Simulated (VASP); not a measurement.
Level of theory: PBE GGA, VASP's PBE PAW potentials (set 64) (plane waves; VASP).

A VASP calculation is set up with these files.

**POSCAR**
```
IrO2
1.0
  4.5426442043   0.0000000000   0.0000000000
  0.0000000000   4.5426442043   0.0000000000
  0.0000000000   0.0000000000   3.1866841834
Ir O
2 4
Cartesian
  0.0000000000   0.0000000000   0.0000000000
  2.2713221022   2.2713221022   1.5933420917
  1.4004852942   1.4004852942   0.0000000000
  3.6718073963   0.8708368080   1.5933420917
  0.8708368080   3.6718073963   1.5933420917
  3.1421589101   3.1421589101   0.0000000000
```

### KPOINTS
```
Automatic mesh
0
Gamma
6 6 9
0 0 0
```

**INCAR**
```
# general
SYSTEM  = IrO2
PREC    = Accurate
ENCUT   = 520
LREAL   = .FALSE.
LASPH   = .TRUE.

# electronic loop
EDIFF   = 1E-8
NELM    = 100
ALGO    = Normal
LMAXMIX = 6

# smearing
ISMEAR  = 1
SIGMA   = 0.1

# functional
GGA     = PE

# ions
IBRION  = 1
NSW     = 30
ISIF    = 2
EDIFFG  = -0.001

# output
LWAVE   = .FALSE.
LCHARG  = .FALSE.
```

POTCAR, in this order: Ir O (PBE.64 set). Program: vasp_std.

Unless said otherwise, spin-orbit coupling is left out, though it shifts the bands of the heavy elements here.

Q: What does the run give for the energy per atom (σ→0), band gap (on the k-mesh)?

A: 
```yaml
energy per atom (σ→0): -7.045 eV/atom
band gap (on the k-mesh): none (metal, semimetal or under 0.01 eV)
```

**OSZICAR**
```
...
DAV:   4    -0.422700102172E+02    0.32451E-07   -0.13283E-07  3241   0.346E-03    0.332E-04
DAV:   5    -0.422700102183E+02   -0.10946E-08   -0.36248E-08  2262   0.139E-03
   2 F= -.42270010E+02 E0= -.42270391E+02  d E =-.498804E-06
       N       E                     dE             d eps       ncg     rms          rms(c)
DAV:   1    -0.422700102359E+02   -0.18751E-07   -0.50849E-05  2542   0.546E-02    0.204E-03
DAV:   2    -0.422700103676E+02   -0.13164E-06   -0.12780E-06  3293   0.957E-03    0.178E-03
DAV:   3    -0.422700103652E+02    0.23288E-08   -0.11810E-08  1829   0.922E-04
   3 F= -.42270010E+02 E0= -.42270391E+02  d E =-.146971E-06
```

The compound is IrO2 in the rutile structure. This run relaxes the ions in a fixed cell. Symmetry was kept, so distortions that lower it aren't found. The start is the result of an earlier pass.
